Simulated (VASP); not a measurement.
Level of theory: PBE GGA, VASP's PBE PAW potentials (set 64) (plane waves; VASP 6.6.1).

VASP ran on this input.

File KPOINTS:
```
Automatic mesh
0
Gamma
1 1 1
0 0 0
```

### INCAR
```
SYSTEM=OSi215
PREC=Normal; ENCUT=400; LREAL=Auto
LASPH=.TRUE.; ISYM=0; NELECT=867.0
EDIFF=1E-6; NELM=100; NELMIN=4
ALGO=Fast
ISMEAR=0; SIGMA=0.05
GGA=PE
ISPIN=2; MAGMOM=216*0.0046; NUPDOWN=1
LWAVE=.FALSE.; LCHARG=.FALSE.; LORBIT=11
LHYPERFINE=.TRUE.
```

**POSCAR**
```
OSi215
32.8112240
  0.5000000015   0.0000000000   0.0000000000
  0.0000000000   0.5000000015   0.0000000000
  0.0000000000   0.0000000000   0.5000000015
Si O
215 1
Cart
  0.3329264743   0.0001177593   0.0000439059
  0.3748699008   0.0419148404   0.0417399896
  0.4165852215   0.0838284553   0.0000396148
  0.4583918492   0.1255422821   0.0419438377
  0.4165500655   0.0001680122   0.0837220405
  0.4584053292   0.0420307817   0.1254218172
  0.1671414826   0.0002789879   0.0002504924
  0.2082355549   0.0424012323   0.0423182769
  0.2497415722   0.0835771769   0.0002245222
  0.2914114409   0.1251693301   0.0418956349
  0.3330483849   0.1669154172   0.0003379041
  0.3747332176   0.2085050267   0.0418637545
  0.4166014376   0.2495760351   0.0000099189
  0.4582490885   0.2912241180   0.0418828064
  0.2496861789   0.0002725702   0.0835958519
  0.2913962170   0.0421126745   0.1252424896
  0.3331697408   0.0834883946   0.0833390081
  0.3744221311   0.1253209391   0.1251818211
  0.4163429579   0.1669618548   0.0835376362
  0.4582649446   0.2083495106   0.1252572833
  0.3329635460   0.0002092605   0.1668551056
  0.3733821568   0.0433056700   0.2083205820
  0.4163659744   0.0837666166   0.1667245785
  0.4582629125   0.1253106147   0.2083009626
  0.4159428262   0.0006878386   0.2496220847
  0.4581094361   0.0419928101   0.2912986894
  0.0002023709   0.0002984029   0.0001496878
  0.0420043161   0.0420645823   0.0419477821
  0.0838256542   0.0838755672   0.0002679883
  0.1254490456   0.1254862731   0.0423214136
  0.1668251071   0.1668641825   0.0001640995
  0.2082497550   0.2083224230   0.0419250723
  0.2497657086   0.2497769875   0.0002479727
  0.2911606651   0.2911840877   0.0423531887
  0.3327897894   0.3327914213   0.0002729722
  0.3745883851   0.3746024613   0.0419883053
  0.4164408736   0.4164415086   0.0001168542
  0.4583071240   0.4583424345   0.0419250894
  0.0836875398   0.0002460052   0.0836301000
  0.1255355489   0.0422562955   0.1253706323
  0.1673163057   0.0844705106   0.0843757113
  0.2077511558   0.1265193236   0.1263469860
  0.2497354278   0.1667993735   0.0838543547
  0.2911961187   0.2085896797   0.1252053289
  0.3328926092   0.2496626504   0.0837388779
  0.3744248614   0.2911288064   0.1254453926
  0.4163896910   0.3327750589   0.0837150932
  0.4582635530   0.3746777241   0.1254591798
  0.1667915878   0.4999759483   0.1667546685
  0.2082446558   0.0421556501   0.2082382911
  0.2496675442   0.0843448030   0.1666706595
  0.2866383371   0.1300177047   0.2083131519
  0.3323990755   0.1669723440   0.1667233544
  0.3746426860   0.2083634816   0.2083050945
  0.4167010801   0.2498332474   0.1667857553
  0.4584546889   0.2914132205   0.2083587868
  0.2497343141   0.0001187509   0.2497727309
  0.2909795094   0.0425756739   0.2910928182
  0.3302642840   0.0865127112   0.2491494871
  0.3741679350   0.1256280718   0.2911144594
  0.4166516390   0.1668871966   0.2498952162
  0.4584280445   0.2083956306   0.2914472406
  0.3328468206   0.0004445277   0.3328290809
  0.3745876882   0.0420087094   0.3746260476
  0.4162416031   0.0837638130   0.3328073908
  0.4581497489   0.1254939748   0.3746758268
  0.4164478776   0.0002280839   0.4165048637
  0.4582861075   0.0420230021   0.4582964487
  0.0002635220   0.1671456188   0.0002787192
  0.0424022370   0.2082041439   0.0423128912
  0.0835727141   0.2497446642   0.0001564727
  0.1251610095   0.2914391830   0.0419089396
  0.1669044787   0.3331508747   0.0001930345
  0.2084710780   0.3747094438   0.0419562364
  0.2495491185   0.4166074591   0.0000534813
  0.2912159516   0.4583100425   0.0419182779
  0.0001663670   0.0837419705   0.0836524514
  0.0421862667   0.1255676411   0.1253858404
  0.0844033825   0.1673092486   0.0843116773
  0.1263569305   0.2078094863   0.1261329409
  0.1667955228   0.2498205265   0.0839375447
  0.2087506007   0.2911159204   0.1253067886
  0.2495387418   0.3327810323   0.0838461410
  0.2911079414   0.3744034781   0.1254471280
  0.3328340381   0.4163867049   0.0837074668
  0.3746803474   0.4582865594   0.1254358483
  0.0003958747   0.0004645823   0.1669357458
  0.0424478992   0.0424757785   0.2083145695
  0.0845385498   0.0845254591   0.1671334925
  0.1260612554   0.1260775822   0.2079895934
  0.1673420098   0.1676273486   0.1667821626
  0.2511294696   0.2509451857   0.1650493525
  0.2913001749   0.2912387921   0.2082046418
  0.3326861893   0.3327380073   0.1670450073
  0.3745937683   0.3745884387   0.2082643293
  0.4164501205   0.4164617183   0.1669755194
  0.4584662150   0.4584540741   0.2081991846
  0.0835671838   0.0000201598   0.2497684236
  0.1250781876   0.0418366273   0.2915465223
  0.1663939099   0.0838147409   0.2498721277
  0.2081009688   0.1269964931   0.2899965652
  0.2435179662   0.1726473120   0.2490559110
  0.2890865544   0.2089562269   0.2894099487
  0.3329110295   0.2502288558   0.2498290745
  0.3748663449   0.2916058323   0.2915983776
  0.4166636772   0.3330940201   0.2497697016
  0.4585657453   0.3746326324   0.2912741202
  0.1669456333   0.0001662160   0.3331600602
  0.2084791203   0.0429144899   0.3738051732
  0.2493566530   0.0851758519   0.3315165437
  0.2910692620   0.1255632148   0.3741653187
  0.3313621088   0.1671666061   0.3314380775
  0.3736154787   0.2081957008   0.3737141525
  0.4165001694   0.2497409748   0.3330974598
  0.4585559402   0.2912630735   0.3746886593
  0.2495716160   0.0006807216   0.4159874151
  0.2911578884   0.0420451652   0.4582219884
  0.3327814287   0.0838180708   0.4162595536
  0.3745608819   0.1255154740   0.4582495161
  0.4158475239   0.1670237598   0.4159400268
  0.4583968616   0.2082058561   0.4577902307
  0.0001294336   0.3328888361   0.0000303291
  0.0418529566   0.3749581539   0.0417280775
  0.0838443029   0.4165918600   0.0000389094
  0.1254806792   0.4584580763   0.0419636287
  0.0002372994   0.2497157696   0.0835221756
  0.0420272257   0.2915111199   0.1251417718
  0.0834213822   0.3331918226   0.0833269504
  0.1251996983   0.3743941118   0.1252309520
  0.1669057310   0.4163637462   0.0836047564
  0.2082897595   0.4582687150   0.1252499919
  0.0000376960   0.1668353639   0.1667664647
  0.0420974010   0.2083065566   0.2082523539
  0.0842163210   0.2496135375   0.1665844819
  0.1296975647   0.2868098300   0.2079474255
  0.1671135317   0.3322380660   0.1666768981
  0.2083368212   0.3746415682   0.2083111660
  0.2498810852   0.4167490037   0.1667730327
  0.2913977594   0.4584579337   0.2083502877
  0.4999972824   0.0834933769   0.2497495442
  0.0417096840   0.1250260667   0.2916441659
  0.0836796103   0.1663829986   0.2498221572
  0.1266278837   0.2076925622   0.2900788333
  0.1725227345   0.2429944853   0.2488267344
  0.2089329676   0.2892499142   0.2895345256
  0.2499448890   0.3326148440   0.2498571122
  0.2914223503   0.3747447428   0.2915881430
  0.3330534202   0.4166334750   0.2497203003
  0.3746260328   0.4585329788   0.2913191620
  0.0001018516   0.0000866970   0.3329252495
  0.0417956920   0.0418439855   0.3748964879
  0.0834158337   0.0834743193   0.3333305365
  0.1249122029   0.1250281897   0.3750641354
  0.1664633733   0.1664083928   0.3332697419
  0.2083556430   0.2083746885   0.3746662945
  0.2500393402   0.2502843594   0.3331952757
  0.2916791433   0.2918383138   0.3751033689
  0.3333136643   0.3332455543   0.3333820075
  0.3749033619   0.3749575091   0.3748120980
  0.4166052345   0.4166219116   0.3328334282
  0.4582909501   0.4583270748   0.3747613781
  0.0837713382   0.0000546037   0.4165540991
  0.1254781720   0.0419382226   0.4584833314
  0.1668438623   0.0835488588   0.4164748644
  0.2082843991   0.1253281732   0.4583618290
  0.2498210293   0.1668889882   0.4165607028
  0.2913540827   0.2083569411   0.4585015568
  0.3331020066   0.2497626453   0.4165620832
  0.3747946425   0.2912728551   0.4584371935
  0.4165917187   0.3329126513   0.4164930545
  0.4582888894   0.3746816956   0.4582791082
  0.0001274882   0.4165936111   0.0836915669
  0.0420230098   0.4584270669   0.1254152293
  0.0002689002   0.3329905227   0.1668378050
  0.0433663044   0.3733214610   0.2083273264
  0.0837588544   0.4163185839   0.1668077553
  0.1252339368   0.4582278177   0.2083086420
  0.0002394236   0.2497758587   0.2498350791
  0.0427337960   0.2909793946   0.2910859218
  0.0864845278   0.3301746028   0.2491653831
  0.1256528561   0.3740779875   0.2910314470
  0.1668269896   0.4166984598   0.2499325062
  0.2083762687   0.4584444789   0.2914637287
  0.0002441504   0.1669221617   0.3331613635
  0.0429409392   0.2084923293   0.3737533172
  0.0850729164   0.2493942954   0.3315277187
  0.1255522514   0.2909854643   0.3741271669
  0.1672519429   0.3310078730   0.3310535653
  0.2082118793   0.3735408997   0.3735930368
  0.2497659096   0.4165556125   0.3330920869
  0.2912557836   0.4585473536   0.3746794977
  0.0000327340   0.0837313580   0.4166031944
  0.0418893362   0.1255083648   0.4584705045
  0.0835120937   0.1668704557   0.4164484795
  0.1252662093   0.2083724533   0.4583326094
  0.1668701122   0.2498248356   0.4165560240
  0.2083444580   0.2914484081   0.4584643096
  0.2498186699   0.3331903590   0.4166486881
  0.2912214559   0.3748227977   0.4584701457
  0.3329216752   0.4166088913   0.4165097300
  0.3746838435   0.4583504422   0.4582982652
  0.0007952018   0.4159153804   0.2496438827
  0.0420175318   0.4580896005   0.2912838364
  0.0005298622   0.3327881233   0.3327885551
  0.0420426868   0.3746130753   0.3746173039
  0.0837883715   0.4162228533   0.3328132308
  0.1254730523   0.4580824080   0.3746565188
  0.0007669396   0.2495740572   0.4159495701
  0.0420527261   0.2911690859   0.4581682685
  0.0838220226   0.3327564960   0.4162518532
  0.1255226001   0.3745715456   0.4581422266
  0.1669917460   0.4158303314   0.4158891695
  0.2082079968   0.4583428986   0.4577702512
  0.0001802349   0.4164324814   0.4165010012
  0.0419661931   0.4583236572   0.4582892441
  0.2046860533   0.2052307576   0.2317339980
```

POTCAR, in this order: Si O (PBE.64 set). Program: vasp_gam. Read from the step before: WAVECAR.

The run wrote:

File OSZICAR:
```
       N       E                     dE             d eps       ncg     rms          rms(c)
DAV:   1    -0.116264314607E+04   -0.11626E+04   -0.15810E-05  2700   0.511E-03    0.388E-03
RMM:   2    -0.116264314507E+04    0.99972E-06   -0.57056E-06  1987   0.225E-03    0.180E-03
RMM:   3    -0.116264314490E+04    0.16957E-06   -0.20517E-06  1763   0.116E-03    0.110E-03
RMM:   4    -0.116264314491E+04   -0.89785E-08   -0.52621E-07  1626   0.646E-04
   1 F= -.11626431E+04 E0= -.11626431E+04  d E =-.999403E-04  mag=     1.0000
```

OUTCAR:
```
------------------------ aborting loop because EDIFF is reached ----------------------------------------
  FORCE on cell =-STRESS in cart. coord.  units (eV):
  Direction    XX          YY          ZZ          XY          YZ          ZX
  --------------------------------------------------------------------------------------
  Total        2.3113799      2.1973036     10.1678576      5.8854876     -0.1995911     -1.0902150
  in kB        0.8386961      0.7973029      3.6894593      2.1355794     -0.0724227     -0.3955901
  external PRESSURE =       1.7751528 kB  Pullay stress =       0.0000000 kB
  volume of cell :     4415.47
      direct lattice vectors                 reciprocal lattice vectors
    16.405612051  0.000000000  0.000000000     0.060954751  0.000000000  0.000000000
     0.000000000 16.405612051  0.000000000     0.000000000  0.060954751  0.000000000
     0.000000000  0.000000000 16.405612051     0.000000000  0.000000000  0.060954751
 POSITION                                       TOTAL-FORCE (eV/Angst)
 -----------------------------------------------------------------------------------
     10.92373      0.00386      0.00144         0.028743      0.012987     -0.007377
     12.29994      1.37528      1.36954         0.028428     -0.041824     -0.029017
     13.66867      2.75051      0.00130        -0.008437     -0.003748     -0.011158
     15.04040      4.11920      1.37623        -0.016824     -0.062848     -0.022286
     13.66752      0.00551      2.74702         0.001224     -0.017190     -0.032709
     15.04084      1.37908      4.11524        -0.023121     -0.031663     -0.055933
      5.48412      0.00915      0.00822        -0.026900     -0.035928     -0.038410
      6.83246      1.39124      1.38851        -0.019276     -0.086136     -0.076580
      8.19433      2.74227      0.00737         0.033046      0.019872     -0.038628
      9.56157      4.10696      1.37465        -0.028173      0.023354      0.046248
     10.92773      5.47670      0.01109         0.003239     -0.023537     -0.043397
     12.29546      6.84131      1.37360         0.050745     -0.004831     -0.035225
     13.66920      8.18890      0.00033         0.060564      0.038932     -0.065621
     15.03571      9.55542      1.37423         0.034167      0.015867     -0.024292
      8.19251      0.00894      2.74288         0.039309      0.000694      0.017507
      9.56107      1.38177      4.10936         0.009321      0.011882     -0.000954
     10.93171      2.73936      2.73445        -0.022618     -0.002131      0.018431
     12.28525      4.11193      4.10737         0.008935     -0.016116      0.012986
     13.66072      5.47822      2.74097        -0.001582     -0.015197      0.026344
     15.03623      6.83620      4.10984         0.024119     -0.017931     -0.058676
     10.92494      0.00687      5.47472         0.001448      0.061865     -0.027455
     12.25113      1.42091      6.83525         0.006574     -0.000552      0.038449
     13.66148      2.74849      5.47044        -0.030105      0.004736     -0.005462
     15.03617      4.11159      6.83461        -0.000399     -0.037307     -0.006157
     13.64759      0.02257      8.19041        -0.008160      0.015018     -0.002050
     15.03113      1.37784      9.55787         0.000861     -0.054156      0.012960
      0.00664      0.00979      0.00491        -0.019886     -0.041462     -0.023884
      1.37821      1.38019      1.37636        -0.020034     -0.011784     -0.023207
      2.75042      2.75206      0.00879        -0.009207     -0.013784     -0.017093
      4.11614      4.11736      1.38862        -0.026804     -0.042059     -0.021274
      5.47374      5.47502      0.00538        -0.027798     -0.007910     -0.015191
      6.83293      6.83531      1.37561         0.000523     -0.000719      0.065564
      8.19512      8.19549      0.00814         0.006343      0.032196     -0.009308
      9.55334      9.55411      1.38966         0.054746      0.059771     -0.071294
     10.91924     10.91929      0.00896         0.023196      0.035996     -0.021511
     12.29070     12.29117      1.37769         0.035408      0.019230     -0.038015
     13.66393     13.66396      0.00383         0.010041      0.016510      0.001378
     15.03762     15.03878      1.37561         0.000339      0.005754     -0.025932
      2.74589      0.00807      2.74401         0.025715      0.032524      0.021356
      4.11898      1.38648      4.11356        -0.058583     -0.026124     -0.053500
      5.48985      2.77158      2.76847        -0.074437     -0.112786     -0.103681
      6.81657      4.15125      4.14560         0.113818     -0.167042     -0.256688
      8.19413      5.47289      2.75136         0.023654     -0.013047     -0.064283
      9.55450      6.84408      4.10814         0.078119      0.006918     -0.127166
     10.92261      8.19174      2.74758         0.061809      0.001826     -0.075438
     12.28534      9.55229      4.11602         0.052423      0.073122     -0.043170
     13.66226     10.91876      2.74679        -0.007920      0.041800      0.018879
     15.03619     12.29363      4.11647         0.024433      0.028763     -0.085822
      5.47264     16.40482      5.47142         0.013807      0.057237      0.018703
      6.83276      1.38318      6.83255        -0.003029     -0.017632      0.009182
      8.19190      2.76746      5.46867        -0.053699     -0.033946     -0.001439
      9.40495      4.26604      6.83501         0.207082     -0.194495     -0.070986
     10.90642      5.47857      5.47040         0.028116      0.071935      0.007399
     12.29249      6.83666      6.83475         0.002253     -0.016411      0.003541
     13.67247      8.19733      5.47244        -0.059335      0.010043      0.037329
     15.04246      9.56162      6.83651         0.003745      0.006419     -0.003957
      8.19409      0.00390      8.19535        -0.006925      0.083480     -0.003995
      9.54739      1.39696      9.55111         0.070170      0.000759     -0.019055
     10.83638      2.83859      8.17490         0.033650     -0.072569      0.010420
     12.27691      4.12201      9.55182        -0.003531     -0.050383     -0.010323
     13.67085      5.47577      8.19937        -0.067804      0.027353     -0.012088
     15.04159      6.83772      9.56274         0.000627     -0.018048      0.023527
     10.92111      0.01459     10.92053         0.001459      0.020360     -0.004468
     12.29068      1.37836     12.29194         0.037393     -0.022816      0.047157
     13.65740      2.74839     10.91982        -0.021213      0.017315      0.018700
     15.03245      4.11761     12.29357        -0.006805     -0.063217      0.026937
     13.66416      0.00748     13.66603         0.003741     -0.014617     -0.006654
     15.03693      1.37883     15.03727        -0.000793     -0.032329      0.009947
      0.00865      5.48425      0.00915        -0.035501     -0.026462     -0.043950
      1.39127      6.83143      1.38834        -0.092024      0.007360     -0.096003
      2.74212      8.19443      0.00513         0.008395      0.044226     -0.000954
      4.10669      9.56248      1.37508         0.031384     -0.011408      0.019314
      5.47634     10.93109      0.00633        -0.027213     -0.017887      0.018844
      6.84019     12.29468      1.37664        -0.016468      0.058434     -0.055287
      8.18801     13.66940      0.00175         0.040126      0.059583     -0.046695
      9.55515     15.03771      1.37539         0.026622      0.018168     -0.021101
      0.00546      2.74768      2.74474         0.037117      0.022501      0.015519
      1.38418      4.12003      4.11406         0.003329     -0.073507     -0.056013
      2.76938      5.48962      2.76637        -0.118848     -0.092361     -0.098054
      4.14593      6.81848      4.13858        -0.164773      0.128924     -0.227158
      5.47277      8.19692      2.75409        -0.005428      0.024409     -0.086528
      6.84936      9.55187      4.11147        -0.010825      0.023792     -0.120731
      8.18767     10.91895      2.75109         0.056330      0.095306     -0.106875
      9.55161     12.28464      4.11607         0.071806      0.065153     -0.062568
     10.92069     13.66216      2.74654         0.005079     -0.006848      0.021326
     12.29372     15.03694      4.11570         0.026610      0.014447     -0.072505
      0.01299      0.01524      5.47737         0.018454     -0.006557     -0.017194
      1.39277      1.39368      6.83506        -0.063748     -0.082494     -0.033814
      2.77381      2.77338      5.48385        -0.162836     -0.144226     -0.109342
      4.13622      4.13676      6.82439        -0.001997      0.015472      0.043889
      5.49070      5.50006      5.47233         0.011814     -0.030106      0.125046
      8.23987      8.23382      5.41547        -0.107107     -0.118029      0.162148
      9.55792      9.55590      6.83145        -0.011340      0.010720     -0.063954
     10.91584     10.91754      5.48095         0.092164      0.080718     -0.053509
     12.29088     12.29071      6.83341         0.064776      0.068413      0.023374
     13.66424     13.66462      5.47867         0.032753      0.030834     -0.029866
...
```
(Selected blocks of OUTCAR.)

### OUTCAR
```
 val. band max:        6.0747473822   @ k =   0.0000   0.0000   0.0000

 cond. band min:       6.2631383116   @ k =   0.0000   0.0000   0.0000


 Fermi energy:         6.1936334434

 spin component 1

 k-point     1 :       0.0000    0.0000    0.0000
  band No.  band energies     occupation
      1     -14.3857      1.00000
      2      -6.2034      1.00000
      3      -5.7468      1.00000
      4      -5.7454      1.00000
      5      -5.7440      1.00000
      6      -5.7435      1.00000
      7      -5.7400      1.00000
      8      -5.6766      1.00000
      9      -5.3301      1.00000
     10      -5.2929      1.00000
     11      -5.2916      1.00000
     12      -5.2902      1.00000
     13      -5.2889      1.00000
     14      -5.2843      1.00000
     15      -5.2834      1.00000
     16      -5.2826      1.00000
     17      -5.2806      1.00000
     18      -5.2786      1.00000
     19      -5.2761      1.00000
     20      -5.1584      1.00000
     21      -4.9201      1.00000
     22      -4.8772      1.00000
     23      -4.8728      1.00000
     24      -4.8702      1.00000
     25      -4.8690      1.00000
     26      -4.8649      1.00000
     27      -4.8500      1.00000
     28      -4.7741      1.00000
     29      -4.4878      1.00000
     30      -4.3548      1.00000
     31      -4.3509      1.00000
     32      -4.3462      1.00000
     33      -4.3376      1.00000
     34      -4.2964      1.00000
     35      -4.2447      1.00000
     36      -3.9992      1.00000
     37      -3.9909      1.00000
     38      -3.9902      1.00000
     39      -3.9876      1.00000
     40      -3.9800      1.00000
     41      -3.9788      1.00000
     42      -3.9774      1.00000
     43      -3.9769      1.00000
     44      -3.9757      1.00000
     45      -3.9751      1.00000
     46      -3.9739      1.00000
     47      -3.9725      1.00000
     48      -3.9704      1.00000
     49      -3.9699      1.00000
...
```

This is a single-point run: the atoms are held fixed, at a geometry that is not fully relaxed (the largest force is 0.75 eV/Å). At this cut-off the stress carries a Pulay error, which pulls relaxed volumes low. The cell is charged, with a uniform compensating background.  The supercell is sampled at Γ alone, which is coarse: total energies, pressure and levels can be off, energies of defects by several tenths of an eV.

The cell is a supercell with a defect, built from Si (diamond): O_Si, charge -1.
